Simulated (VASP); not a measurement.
# Si5Br in VASP: work function with PBE+D3(BJ)

Aim: the work function of Si5Br with PBE+D3(BJ).

Program: VASP 6.6.1. These are calculated values, not measurements. Logs are shortened: lines on timing, memory, paths and dates and some standing lists are left out, and cuts for length are marked.

## (1) The structure

The cell holds a slab with vacuum, 12 atoms: a = 3.832 Å, b = 3.832 Å, c = 31.799 Å, α = 90.00°, β = 90.00°, γ = 120.00°.

The cell was built by a generator and needn't be a form met in nature.

## (2) Work function, PBE+D3(BJ)

Contents of INCAR:

```
SYSTEM = Si5Br
PREC     = Accurate       ! precision mode
ENCUT    = 520            ! plane-wave cutoff, eV
EDIFF    = 1E-6           ! SCF threshold, eV
ISMEAR   = 0              ! smearing method
SIGMA    = 0.03           ! smearing width, eV
LREAL    = .False.        ! projectors in reciprocal space
LASPH    = .True.         ! aspherical terms in the spheres
NELM     = 100            ! most SCF steps
ALGO     = Fast           ! electronic algorithm
ISIF     = 2              ! what is computed and relaxed
LWAVE    = .False.        ! write WAVECAR
LCHARG   = .True.         ! write CHGCAR
LDIPOL   = .True.       
IDIPOL   = 3            
DIPOL    = 0.5 0.5 0.500
GGA      = PE             ! functional
IVDW     = 12             ! dispersion correction
LVHAR    = .True.       
LVACPOTAV= .True.       
KPAR     = 4
```

Contents of KPOINTS:

```
Automatic mesh
0
Gamma
  8 8 1
  0 0 0
```

Contents of POSCAR:

```
Si5Br                                   
1.0
    3.8324339100      0.0000000000      0.0000000000
   -1.9162169100      3.3189851700      0.0000000000
    0.0000000000      0.0000000000     31.7989309200
  Si              Br            
    10     2
Direct
     0.0000000000000000    0.0000000000000000    0.2909751537853748
     0.6666669999999968    0.3333330000000032    0.3151775989700401
     0.6666669999999968    0.3333330000000032    0.3891189658378069
     0.3333330000000032    0.6666669999999968    0.4138268143696520
     0.3333330000000032    0.6666669999999968    0.4876866785289480
     0.0000000000000000    0.0000000000000000    0.5123164514710552
     0.0000000000000000    1.0000000000000000    0.5861731856303479
     0.6666669999999968    0.3333330000000032    0.6108810341621932
     0.6666669999999968    0.3333330000000032    0.6848224010299599
     0.3333330000000032    0.6666669999999968    0.7090248462146252
     0.3333330000000032    0.6666669999999968    0.7793313490432727
     0.0000000000000000    1.0000000000000000    0.2206686509567273
```

Potentials or basis: VASP PAW PBE potentials, release 64 (Si, Br).

The run is started by

```
cat potpaw_PBE.64/Si/POTCAR potpaw_PBE.64/Br/POTCAR > POTCAR
mpirun -np 4 vasp_std > vasp.out
```

OUTCAR:

```text
SYSTEM = Si5Br
   PREC = Accurate
   ENCUT = 520
   EDIFF = 1E-6
   ISMEAR = 0
   LREAL = .False.
   LASPH = .True.
   NELM = 100
   ISIF = 2
   GGA = PE
   IVDW = 12
 IVDW          = 12

 ion  position               nearest neighbor table
   1  0.000  0.000  0.291-  12 2.24   2 2.34   2 2.34   2 2.34
   2  0.667  0.333  0.315-   1 2.34   1 2.34   1 2.34   3 2.35
   3  0.667  0.333  0.389-   4 2.35   4 2.35   4 2.35   2 2.35
   4  0.333  0.667  0.414-   3 2.35   3 2.35   3 2.35   5 2.35
   5  0.333  0.667  0.488-   6 2.35   6 2.35   6 2.35   4 2.35
   6  0.000  0.000  0.512-   5 2.35   5 2.35   5 2.35   7 2.35
   7  0.000  0.000  0.586-   8 2.35   8 2.35   8 2.35   6 2.35
   8  0.667  0.333  0.611-   7 2.35   7 2.35   7 2.35   9 2.35
   9  0.667  0.333  0.685-  10 2.34  10 2.34  10 2.34   8 2.35
  10  0.333  0.667  0.709-  11 2.24   9 2.34   9 2.34   9 2.34
  11  0.333  0.667  0.779-  10 2.24
  12  0.000  0.000  0.221-   1 2.24

  LATTYP: Found a hexagonal cell.
 ALAT       =     3.8324339100
 C/A-ratio  =     8.2973201017

  Lattice vectors:

 A1 = (   3.8324339100,   0.0000000000,   0.0000000000)
 A2 = (  -1.9162169100,   3.3189851700,   0.0000000000)
 A3 = (   0.0000000000,   0.0000000000,  31.7989309200)

Analysis of symmetry for initial positions (statically):
=====================================================================
 Subroutine PRICEL returns:
 Original cell was already a primitive cell.

 Routine SETGRP: Setting up the symmetry group for a
 hexagonal supercell.

 Subroutine GETGRP returns: Found 12 space group operations
 (whereof  6 operations were pure point group operations)
 out of a pool of 24 trial point group operations.

The static configuration has the point symmetry C_3v.
 The point group associated with its full space group is D_3d.

Analysis of symmetry for dynamics (positions and initial velocities):
=====================================================================
 Subroutine PRICEL returns:
 Original cell was already a primitive cell.

 Routine SETGRP: Setting up the symmetry group for a
 hexagonal supercell.

 Subroutine GETGRP returns: Found 12 space group operations
 (whereof  6 operations were pure point group operations)
 out of a pool of 24 trial point group operations.

The dynamic configuration has the point symmetry C_3v.
 The point group associated with its full space group is D_3d.

 Subroutine INISYM returns: Found 12 space group operations
 (whereof  6 operations are pure point group operations),
 and found     1 'primitive' translations

----------------------------------------------------------------------------------------

                                     Primitive cell
[... 118 lines left out ...]
  Fermi-wavevector in a.u.,A,eV,Ry     =   0.836711  1.581154  9.525229  0.700085
  Thomas-Fermi vector in A             =   1.950480
   LORBIT       =      0    0 simple, 1 ext, 2 COOP (PROOUT), +10 PAW based schemes
   GGA     = PE    functional components
   LHFCALC =     F    Hartree Fock is set to
   AEXX    =    0.0000 exact exchange contribution
   IVDW    =    12    specifies the selected vdW correction
   LEPSILON=     F    determine dielectric tensor
   LRPA    =     F    only Hartree local field effects (RPA)
 non-spin polarized calculation
 RMM-DIIS sequential band-by-band and
 Gauss-broadening in eV      SIGMA  =   0.03
  energy-cutoff  :      520.00
  volume of cell :      404.48
 maximum number of plane-waves:     10945
 NGX is ok and might be reduce to    30
   NGX = 15   NGY = 15   NGZ =119

 number of electron      53.9999999 magnetization

 dipolmoment           0.000000      0.000000     -0.000420 electrons x Angstroem

 Free energy of the ion-electron system (eV)
  ---------------------------------------------------
  ext. energy  EPLUGINS =         0.00000000
  ---------------------------------------------------
  free energy    TOTEN  =       -59.18358198 eV

  energy without entropy =      -59.18358198  energy(sigma->0) =      -59.18358198

 E-fermi :   1.3297     XC(G=0):  -6.2011

 val. band max:        1.1667640355   @ k =   0.0000   0.0000   0.0000
 cond. band min:       1.9166311913   @ k =   0.5000  -0.0000   0.0000
 fundamental gap:      0.7498671558
 Fermi energy:         1.3297299643

 k-point     1 :       0.0000    0.0000    0.0000
  band No.  band energies     occupation
      1     -14.0650      2.00000
      2     -14.0590      2.00000
      3     -10.7469      2.00000
      4     -10.3958      2.00000
      5      -9.8614      2.00000
      6      -9.2397      2.00000
[... 359 lines left out ...]
     33       4.6559      0.00000
     34       5.1327      0.00000

------------------------ aborting loop because EDIFF is reached ----------------------------------------

 Edisp (eV)   -3.36626

 E8    (eV) :    -1.4118

  FORCE on cell =-STRESS in cart. coord.  units (eV):
  Direction    XX          YY          ZZ          XY          YZ          ZX
  --------------------------------------------------------------------------------------
  -------------------------------------------------------------------------------------
  Total       1.16311     1.16311    -0.31556     0.00000     0.00000    -0.00000
  in kB       4.60722     4.60722    -1.24995     0.00000     0.00000    -0.00000
  external pressure =        2.65 kB  Pullay stress =        0.00 kB

 VOLUME and BASIS-vectors are now :
 -----------------------------------------------------------------------------
  energy-cutoff  :      520.00
  volume of cell :      404.48
      direct lattice vectors                 reciprocal lattice vectors
     3.832433910  0.000000000  0.000000000     0.260930788  0.150648455  0.000000000
    -1.916216910  3.318985170  0.000000000     0.000000000  0.301296917  0.000000000
     0.000000000  0.000000000 31.798930920     0.000000000  0.000000000  0.031447598

 POSITION                                       TOTAL-FORCE (eV/Angst)
 -----------------------------------------------------------------------------------
      0.00000      0.00000      9.25270        -0.000000     -0.000000      0.005190
      1.91622      1.10633     10.02231        -0.000000     -0.000000      0.003748
      1.91622      1.10633     12.37357         0.000000     -0.000000      0.009439
     -0.00000      2.21266     13.15925        -0.000000      0.000000     -0.000015
     -0.00000      2.21266     15.50792        -0.000000      0.000000     -0.006325
      0.00000      0.00000     16.29112         0.000000     -0.000000      0.006325
      0.00000      0.00000     18.63968         0.000000     -0.000000      0.000015
      1.91622      1.10633     19.42536        -0.000000      0.000000     -0.009439
      1.91622      1.10633     21.77662         0.000000     -0.000000     -0.003748
     -0.00000      2.21266     22.54623         0.000000      0.000000     -0.005190
     -0.00000      2.21266     24.78190        -0.000000      0.000000     -0.005199
      0.00000      0.00000      7.01703         0.000000     -0.000000      0.005199
 -----------------------------------------------------------------------------------
    total drift:                                0.001264     -0.000730     -0.020602

  FREE ENERGIE OF THE ION-ELECTRON SYSTEM (eV)
  ---------------------------------------------------
  free  energy   TOTEN  =       -62.5498420544 eV

  energy  without entropy=      -62.5498420544  energy(sigma->0) =      -62.54984205

 vacuum level on the upper side and lower side of the slab         6.468         6.474
```

OSZICAR:

```text
N       E                     dE             d eps       ncg     rms          rms(c)
DAV:   1     0.279144541660E+03    0.27914E+03   -0.20005E+04   680   0.125E+03
DAV:   2    -0.310399342610E+02   -0.31018E+03   -0.30332E+03   974   0.207E+02
DAV:   3    -0.589983441474E+02   -0.27958E+02   -0.27281E+02   782   0.625E+01
[... 16 lines left out ...]
RMM:  20    -0.591835446517E+02   -0.15998E-04   -0.11438E-06   525   0.382E-03    0.366E-03
RMM:  21    -0.591835648357E+02   -0.20184E-04   -0.18835E-06   560   0.371E-03    0.297E-03
RMM:  22    -0.591835766751E+02   -0.11839E-04   -0.13287E-06   520   0.306E-03    0.575E-04
RMM:  23    -0.591835820212E+02   -0.53461E-05   -0.14522E-06   507   0.283E-03    0.168E-03
RMM:  24    -0.591835819850E+02    0.36249E-07   -0.13278E-07   338   0.162E-03
   1 F= -.62549842E+02 E0= -.62549842E+02  d E =-.808054E-16
```

stdout:

```text
POSCAR found type information on POSCAR SiBr
 POSCAR found :  2 types and      12 ions
 scaLAPACK will be used
 LDA part: xc-table for (Slater+PW92), standard interpolation
 POSCAR, INCAR and KPOINTS ok, starting setup
 FFT: planning ... GRIDC
 FFT: planning ... GRID_SOFT
 FFT: planning ... GRID
 WAVECAR not read
 entering main loop
 -----------------------------------------------------------------------------
|                                                                             |
|           W    W    AA    RRRRR   N    N  II  N    N   GGGG   !!!           |
|           W    W   A  A   R    R  NN   N  II  NN   N  G    G  !!!           |
|           W    W  A    A  R    R  N N  N  II  N N  N  G       !!!           |
|           W WW W  AAAAAA  RRRRR   N  N N  II  N  N N  G  GGG   !            |
|           WW  WW  A    A  R   R   N   NN  II  N   NN  G    G                |
|           W    W  A    A  R    R  N    N  II  N    N   GGGG   !!!           |
|                                                                             |
|     Did not find any points to average over, which means that no vacuum     |
|     field-free region was found. Please increase the size of  your cell     |
|     in the dimension of the dipole correction to obtain accurate            |
|     workfunction values.                                                    |
|                                                                             |
 -----------------------------------------------------------------------------
```

Run time: 1.9 min. Hardware: 4 MPI ranks of Intel Xeon Platinum 8259CL at 2.50GHz (Skylake/Cascade Lake), shared host; peak memory 0.53 GiB.

What came out:

| Quantity | Value |
| --- | --- |
| Free energy | -62.5498 eV |
| Largest force | 0.009 eV/Å |
| Band gap on the k mesh | 0.75 eV, indirect (least direct gap 1.55 eV) |
| Dispersion energy per atom | -0.281 eV |
| Ionisation potential of the upper face | 5.30 eV |

Forces in eV/Å, atoms in the order of the input:
```
Si   0.000  0.000  0.005
Si   0.000  0.000  0.004
Si   0.000  0.000  0.009
Si   0.000  0.000  0.000
Si   0.000  0.000 -0.006
Si   0.000  0.000  0.006
Si   0.000  0.000  0.000
Si   0.000  0.000 -0.009
Si   0.000  0.000 -0.004
Si   0.000  0.000 -0.005
Br   0.000  0.000 -0.005
Br   0.000  0.000  0.005
```

Levels at points of the mesh, in eV from the valence-band top:
| k point | band 24 | band 25 | band 26 | band 27 | band 28 | band 29 | band 30 | band 31 |
| --- | --- | --- | --- | --- | --- | --- | --- | --- |
| (0.00, 0.00, 0.00) | -0.14 | -0.14 | 0.00 | 0.00 | 1.55 | 1.69 | 1.84 | 2.19 |
| (0.50, 0.00, 0.00) | -1.67 | -1.67 | -1.11 | -1.03 | 0.75 | 1.03 | 1.15 | 1.50 |
